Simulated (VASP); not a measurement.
## Barium with r2SCAN: from relaxation to properties

What structure does Barium take at this level, and what are its properties? The steps: relaxing cell and atoms (r2SCAN), second relaxation, single point with fields (r2SCAN), band structure (r2SCAN), total and projected DOS (r2SCAN), independent-particle dielectric function (r2SCAN) and ionic relaxation at fixed cell (r2SCAN), changed input. The start is a cell from a database of measured crystal structures.

Calculated with VASP 6.6.1; r2SCAN; plane waves and PAW (Ba_sv).

### 1. The starting structure

Before any relaxation, the start is as follows. Symmetry: Im-3m, No. 229, cubic system. Conventional cell: a = 5.025 Å, b = 5.025 Å, c = 5.025 Å, α = 90.00°, β = 90.00°, γ = 90.00°. Ba has 8 Ba at 4.35 Å nearest.

### 2. Relaxing cell and atoms (r2SCAN)

Properties are meant for the cell that this level of theory prefers, so cell and atoms are relaxed first (ISIF = 3) until forces and stress are small; EDIFFG sets the threshold. r2SCAN adds the kinetic-energy density, costs more than a GGA and is run with LASPH.

INCAR reads:

```
SYSTEM = Ba
PREC = Accurate
ENCUT = 400
EDIFF = 1E-06
NELM = 100
ISMEAR = 1
SIGMA = 0.2
LREAL = .FALSE.
ALGO = Normal
METAGGA = R2SCAN
LASPH = .TRUE.
NBANDS = 11
LORBIT = 11
LWAVE = .FALSE.
LCHARG = .FALSE.
KPAR = 2
IBRION = 2
NSW = 60
ISIF = 3
EDIFFG = -0.01
```

POSCAR reads:

```
Ba
1.0
   -2.5125000000      2.5125000000      2.5125000000
    2.5125000000     -2.5125000000      2.5125000000
    2.5125000000      2.5125000000     -2.5125000000
Ba
1
Direct
    0.0000000000      0.0000000000      0.0000000000
```

KPOINTS reads:

```
Automatic mesh
0
Gamma
6 6 6
0 0 0
```

Potentials, in the order of the species: Ba_sv (PBE family, release 64).

Command:

```bash
$ mpirun -np 2 vasp_std
```

The program printed:

```text
[banner, memory and clock lines left out]
running    2 mpi-ranks, on    1 nodes
 distrk:  each k-point on    1 cores,    2 groups
 distr:  one band on    1 cores,    1 groups

 POSCAR found type information on POSCAR Ba
 POSCAR found :  1 types and       1 ions
|                                                                             |
|               ----> ADVICE to this user running VASP <----                  |
|                                                                             |
|     You enforced a specific xc type in the INCAR file but a different       |
|     [... a line on the potential file left out ...]
|     I HOPE YOU KNOW WHAT YOU ARE DOING!                                     |
|                                                                             |

 LDA part: xc-table for (None), standard interpolation
 POSCAR, INCAR and KPOINTS ok, starting setup
 FFT: planning ... GRIDC
 FFT: planning ... GRID_SOFT
 FFT: planning ... GRID
 WAVECAR not read
 entering main loop
       N       E                     dE             d eps       ncg     rms          rms(c)
DAV:   1     0.208450523155E+02    0.20845E+02   -0.38571E+03   352   0.630E+02
DAV:   2    -0.270134894502E+02   -0.47859E+02   -0.46692E+02   443   0.134E+02
DAV:   3    -0.291644298621E+02   -0.21509E+01   -0.21347E+01   441   0.286E+01
DAV:   4    -0.292393382719E+02   -0.74908E-01   -0.74771E-01   455   0.551E+00
DAV:   5    -0.292428529125E+02   -0.35146E-02   -0.35140E-02   489   0.918E-01    0.156E+00
DAV:   6    -0.264120756742E+02    0.28308E+01   -0.13716E+00   412   0.519E+00    0.138E+00
DAV:   7    -0.264122917240E+02   -0.21605E-03   -0.39828E-02   415   0.158E+00    0.141E+00
DAV:   8    -0.264000374362E+02    0.12254E-01   -0.10424E-02   397   0.101E+00    0.128E+00
DAV:   9    -0.263715368628E+02    0.28501E-01   -0.32327E-02   412   0.163E+00    0.117E+00
DAV:  10    -0.263735123829E+02   -0.19755E-02   -0.19093E-03   433   0.314E-01    0.102E+00
DAV:  11    -0.263771481300E+02   -0.36357E-02   -0.95713E-04   397   0.276E-01    0.873E-01
DAV:  12    -0.263802251301E+02   -0.30770E-02   -0.42590E-04   367   0.171E-01    0.794E-01
DAV:  13    -0.263913489085E+02   -0.11124E-01   -0.23003E-03   352   0.515E-01    0.654E-01
DAV:  14    -0.263957846265E+02   -0.44357E-02   -0.49489E-04   394   0.214E-01    0.604E-01
DAV:  15    -0.264206956459E+02   -0.24911E-01   -0.21766E-02   391   0.127E+00    0.445E-01
DAV:  16    -0.264222620158E+02   -0.15664E-02   -0.58299E-04   459   0.154E-01    0.439E-01
DAV:  17    -0.264247057176E+02   -0.24437E-02   -0.38466E-04   402   0.161E-01    0.418E-01
DAV:  18    -0.264260204030E+02   -0.13147E-02   -0.15325E-04   401   0.104E-01    0.410E-01
DAV:  19    -0.264290468385E+02   -0.30264E-02   -0.11539E-03   355   0.332E-01    0.193E-01
DAV:  20    -0.264291127226E+02   -0.65884E-04   -0.63616E-05   400   0.681E-02    0.152E-01
DAV:  21    -0.264292293401E+02   -0.11662E-03   -0.49892E-05   366   0.593E-02    0.122E-01
DAV:  22    -0.264293893474E+02   -0.16001E-03   -0.27471E-04   352   0.136E-01    0.301E-02
DAV:  23    -0.264294093833E+02   -0.20036E-04   -0.23057E-05   454   0.343E-02    0.128E-02
DAV:  24    -0.264294151818E+02   -0.57984E-05   -0.76233E-06   372   0.206E-02    0.247E-03
DAV:  25    -0.264294154027E+02   -0.22098E-06   -0.53340E-07   257   0.564E-03
   1 F= -.26429415E+02 E0= -.26428740E+02  d E =-.264294E+02
 curvature:   0.00 expect dE= 0.000E+00 dE for cont linesearch  0.000E+00
 trial: gam= 0.00000 g(F)=  0.616E-63 g(S)=  0.299E-02 ort = 0.000E+00 (trialstep = 0.100E+01)
 search vector abs. value=  0.299E-02
 bond charge predicted
       N       E                     dE             d eps       ncg     rms          rms(c)
DAV:   1    -0.264473272482E+02   -0.17912E-01   -0.65486E-01   382   0.571E+00    0.613E-01
DAV:   2    -0.264362608657E+02    0.11066E-01   -0.39764E-02   388   0.153E+00    0.325E-01
DAV:   3    -0.264313793071E+02    0.48816E-02   -0.25505E-02   418   0.969E-01    0.819E-02
DAV:   4    -0.264315015568E+02   -0.12225E-03   -0.82498E-04   382   0.223E-01    0.517E-02
DAV:   5    -0.264316081530E+02   -0.10660E-03   -0.86442E-05   537   0.527E-02    0.143E-02
DAV:   6    -0.264316068447E+02    0.13082E-05   -0.29644E-06   399   0.106E-02    0.570E-03
DAV:   7    -0.264316057930E+02    0.10518E-05   -0.19477E-07   197   0.403E-03    0.180E-03
DAV:   8    -0.264316049202E+02    0.87272E-06   -0.10879E-07   185   0.261E-03
   2 F= -.26431605E+02 E0= -.26431279E+02  d E =-.218952E-02
 trial-energy change:   -0.002190  1 .order   -0.002203   -0.002989   -0.001416
 step:   2.0009(harm=  1.9000)  dis= 0.00000  next Energy=   -26.432300 (dE=-0.288E-02)
 bond charge predicted
       N       E                     dE             d eps       ncg     rms          rms(c)
DAV:   1    -0.264477059992E+02   -0.16100E-01   -0.64712E-01   379   0.568E+00    0.607E-01
DAV:   2    -0.264368596156E+02    0.10846E-01   -0.39227E-02   388   0.151E+00    0.323E-01
DAV:   3    -0.264320196112E+02    0.48400E-02   -0.25256E-02   418   0.964E-01    0.809E-02
DAV:   4    -0.264321395795E+02   -0.11997E-03   -0.83480E-04   385   0.224E-01    0.511E-02
DAV:   5    -0.264322447210E+02   -0.10514E-03   -0.84350E-05   537   0.512E-02    0.146E-02
DAV:   6    -0.264322434426E+02    0.12783E-05   -0.31261E-06   402   0.107E-02    0.548E-03
DAV:   7    -0.264322424886E+02    0.95405E-06   -0.19121E-07   197   0.383E-03
   3 F= -.26432242E+02 E0= -.26432294E+02  d E =-.282709E-02
 curvature:  -0.94 expect dE=-0.748E-05 dE for cont linesearch -0.748E-05
 trial: gam= 0.00000 g(F)=  0.164E-62 g(S)=  0.797E-05 ort =-0.154E-03 (trialstep = 0.120E+01)
 search vector abs. value=  0.797E-05
 reached required accuracy - stopping structural energy minimisation
```

Elapsed: 1.7 min, on 2 MPI ranks of AMD EPYC 7R13 (Zen 3), shared host; peak memory 0.26 GiB; 3.3 min of CPU time.

Lines that name or quote the potential files are left out of all logs, and their timing lines are given in words.

OUTCAR, selected parts (step 2):

```text
ion  position               nearest neighbor table
   1  0.000  0.000  0.000-

  LATTYP: Found a body centered cubic cell.
 ALAT       =     5.0250000000

 Subroutine GETGRP returns: Found 48 space group operations
 (whereof 48 operations were pure point group operations)

The static configuration has the point symmetry O_h .

 Found     16 irreducible k-points:

   k-points           NKPTS =     16   k-points in BZ     NKDIM =     16   number of bands    NBANDS=     11

   dimension x,y,z NGX =    28 NGY =   28 NGZ =   28
   dimension x,y,z NGXF=    56 NGYF=   56 NGZF=   56

   ENCUT  =  400.0 eV  29.40 Ry    5.42 a.u.   7.10  7.10  7.10*2*pi/ulx,y,z

   NELECT =      10.0000    total number of electrons

 k-points in reciprocal lattice and weights: Automatic mesh
   0.00000000  0.00000000  0.00000000       0.005
   0.16666667  0.00000000  0.00000000       0.056
   0.33333333  0.00000000  0.00000000       0.056
   0.50000000  0.00000000  0.00000000       0.028
   0.16666667  0.16666667  0.00000000       0.111
   0.33333333  0.16666667  0.00000000       0.222
   0.33333333  0.33333333  0.00000000       0.037
   0.16666667  0.16666667  0.16666667       0.037
   0.33333333  0.16666667  0.16666667       0.056
[...]
0.50000000  0.50000000  0.33333333       0.056
   0.50000000  0.50000000  0.50000000       0.005

 average (electrostatic) potential at core
       1 -44.8256

 E-fermi :   1.6000

 k-point     1 :       0.0000    0.0000    0.0000
  band No.  band energies     occupation
      1     -28.4385      2.00000
      2     -12.9937      2.00000
      3     -12.9937      2.00000
      4     -12.9937      2.00000
      5      -1.2925      2.00000
      6       3.6496     -0.00000
      7       3.6496     -0.00000
      8       3.6496     -0.00000
      9       4.9377     -0.00000
     10       4.9377     -0.00000
    ...

 k-point     2 :       0.1667    0.0000    0.0000
  band No.  band energies     occupation
      1     -28.4291      2.00000
      2     -13.1006      2.00000
      3     -13.0260      2.00000
      4     -12.9947      2.00000
      5      -0.7980      2.00000
      6       3.2631     -0.00000
      7       3.2717     -0.00000
      8       4.1570     -0.00000
      9       4.6201     -0.00000
     10       4.9284     -0.00000
    ...

 k-point     3 :       0.3333    0.0000    0.0000
  band No.  band energies     occupation
      1     -28.4102      2.00000
      2     -13.3035      2.00000
      3     -13.0895      2.00000
      4     -12.9966      2.00000
      5       0.2745      2.00000
      6       2.5341     -0.00000
      7       2.6875     -0.00000
      8       4.9168     -0.00000
      9       5.1553     -0.00000
     10       5.5569     -0.00000
    ...

  Total       -0.0074226     -0.0074226     -0.0074226      0.0000000      0.0000000      0.0000000
  in kB       -0.1798624     -0.1798624     -0.1798624      0.0000000      0.0000000      0.0000000
  external PRESSURE =      -0.1798624 kB  Pullay stress =       0.0000000 kB

  energy-cutoff  :      400.00
  volume of cell :       66.12
      direct lattice vectors                 reciprocal lattice vectors
    -2.547356394  2.547356394  2.547356394     0.000000000  0.196281918  0.196281918
     2.547356394 -2.547356394  2.547356394     0.196281918  0.000000000  0.196281918
     2.547356394  2.547356394 -2.547356394     0.196281918  0.196281918  0.000000000

 POSITION                                       TOTAL-FORCE (eV/Angst)
 -----------------------------------------------------------------------------------
     -0.00000      0.00000      0.00000         0.000000      0.000000      0.000000
 -----------------------------------------------------------------------------------
    total drift:                                0.000000      0.000000      0.000000

  FREE ENERGIE OF THE ION-ELECTRON SYSTEM (eV)
  ---------------------------------------------------
  free  energy   TOTEN  =       -26.4322424886 eV

  energy  without entropy=      -26.4323978930  energy(sigma->0) =      -26.43229429

 reached required accuracy - stopping structural energy minimisation

 total charge
# of ion       s       p       d       tot
------------------------------------------
    1        2.067   5.571   0.246   7.884

[... 3 further parts left out ...]
```

CONTCAR:

```
Ba
   1.00000000000000
    -2.5473563938704524    2.5473563938704524    2.5473563938704524
     2.5473563938704524   -2.5473563938704524    2.5473563938704524
     2.5473563938704524    2.5473563938704524   -2.5473563938704524
  Ba
     1
Direct
     0.0000000000000000    0.0000000000000000    0.0000000000000000
```

The k-mesh is coarse for a metal. Harder data sets than Ba_sv exist (the GW ones), and pressures, volumes and forces can shift noticeably with them. The PAW data sets were made with PBE, which is usual practice but a small mismatch for other functionals. The run keeps the 48 symmetry operations of its start, so it cannot find a distortion of lower symmetry.

Relaxation path:

| step | energy less that of the first step (eV) | largest force (eV/Å) | pressure (GPa) | volume (Å³) |
| --- | --- | --- | --- | --- |
| 1 | 0.0000 | 0.0000 | 0.36 | 63.44 |
| 2 | -0.0022 | 0.0000 | 0.17 | 64.77 |
| 3 | -0.0028 | 0.0000 | -0.02 | 66.12 |

| conventional cell, symmetrised | before | after | change |
| --- | --- | --- | --- |
| a (Å) | 5.025 | 5.095 | +1.4 % |
| b (Å) | 5.025 | 5.095 | +1.4 % |
| c (Å) | 5.025 | 5.095 | +1.4 % |
| volume (Å³/atom) | 63.44 | 66.12 | +4.2 % |

Final coordinates:

```cif
data_structure
_symmetry_space_group_name_H-M 'P 1'
_symmetry_Int_Tables_number 1
_cell_length_a 4.4122
_cell_length_b 4.4122
_cell_length_c 4.4122
_cell_angle_alpha 109.471
_cell_angle_beta 109.471
_cell_angle_gamma 109.471
_cell_volume 66.12
loop_
_atom_site_label
_atom_site_type_symbol
_atom_site_fract_x
_atom_site_fract_y
_atom_site_fract_z
_atom_site_occupancy
Ba1 Ba 0.00000 0.00000 0.00000 1
```

Numbers from this step:

```yaml
electrons: 10
bands: 11
irreducible_k_points: 16
symmetry_operations: 48
free_energy_toten: -26.43 eV
energy_at_zero_smearing: -26.43 eV
fermi_energy: 1.6 eV
pressure: -0.01799 GPa
metallic: yes
scf_cycles_over_all_ionic_steps: 40
```

It ends with forces that vanish by symmetry and a pressure of -0.02 GPa. The volume lies +4.2 % from that of the database's start.

(Continued in part 2 of 4.)

[Lines on the potential files, build, host, timing and source positions are cut from VASP's logs without a mark.]

[Logs are printed without paths, hosts, clocks, repeated set-up lines and the standing remarks that a program may print on its own settings, such as how far it seeks lower states.]

[Hosts, paths, dates, database ids (printed as entryN), source tags and the programs' standing remarks are cut or masked in the printed files.]

[A measured line is paired with the nearest computed mode of its activity, which favours agreement.]

[In band tables of VASP the shares of atoms and orbitals are scaled to a sum of 1 inside the atoms' spheres.]
